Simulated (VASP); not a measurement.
A VASP calculation is set up with these files.

INCAR:
```
SYSTEM = InP
PREC = Accurate
ENCUT = 400
EDIFF = 1E-6
NELM = 100
ALGO = Normal
LREAL = .FALSE.
LASPH = .TRUE.
ISMEAR = 0
SIGMA = 0.05
GGA = PS
LMAXMIX = 4
LWAVE = .FALSE.
LCHARG = .FALSE.
IBRION = 2
ISIF = 3
NSW = 60
EDIFFG = -0.02
```

KPOINTS:
```
Automatic mesh
0
Gamma
4 5 5
0 0 0
```

File POSCAR:
```
InP
1.0
  5.8462780775   0.0000000000   0.0000000000
  0.0000000000   4.1684870096   0.0000000000
  0.0000000000   0.0000000000   4.1684870096
In P
2 2
Cartesian
  5.8462780775   4.1684870096   0.0000000000
  2.9231390388   2.0842435048   2.0842435048
  1.4615695194   0.0000000000   2.0842435048
  4.3847085581   2.0842435048   4.1684870096
```

POTCAR, in this order: In_d P (PBE.64 set). Program: vasp_std.

Write an equivalent input for the unnamed code.

One equivalent input (not run):
Unnamed-code input:
```yaml
crystal:
  lattice:
    - [5.8462781, 0.0000000, 0.0000000]
    - [0.0000000, 4.1684870, 0.0000000]
    - [0.0000000, 0.0000000, 4.1684870]
  atoms:
    - { symbol: In, position: [1.0000000, 1.0000000, 0.0000000] }
    - { symbol: In, position: [0.5000000, 0.5000000, 0.5000000] }
    - { symbol: P, position: [0.2500000, 0.0000000, 0.5000000] }
    - { symbol: P, position: [0.7500000, 0.5000000, 1.0000000] }
kpoints:
  mp_grid: { grid: [4, 5, 5] }
hamiltonian:
  xc: pbesol
  pseudopotentials: { kind: paw }
scf:
  occupations: { method: gaussian, width: 0.05 }
  max_iter: 100
relax:
  max_steps: 60
  f_tol: 0.02
  cell: {}
output: { forces: true, stress: true, eigenvalues: true }
```
What does not carry over: each code has its own PAW files, so the cut-off isn't converted (ENCUT is set for VASP's; basis.ecutwfc is left out, and the unnamed code then takes the one that its files recommend); the unnamed code stops its SCF on the density residual and VASP on the energy change (EDIFF).

The compound is InP in the zinc blende structure, but this cell is slightly distorted to tetragonal (space group I-4m2; in the cubic crystal the long axis would be √2 times the short ones). The distortion is an artefact of relaxing the cell on a coarse k-mesh that doesn't keep the cubic symmetry. It was relaxed first. The start is the result of an earlier pass.
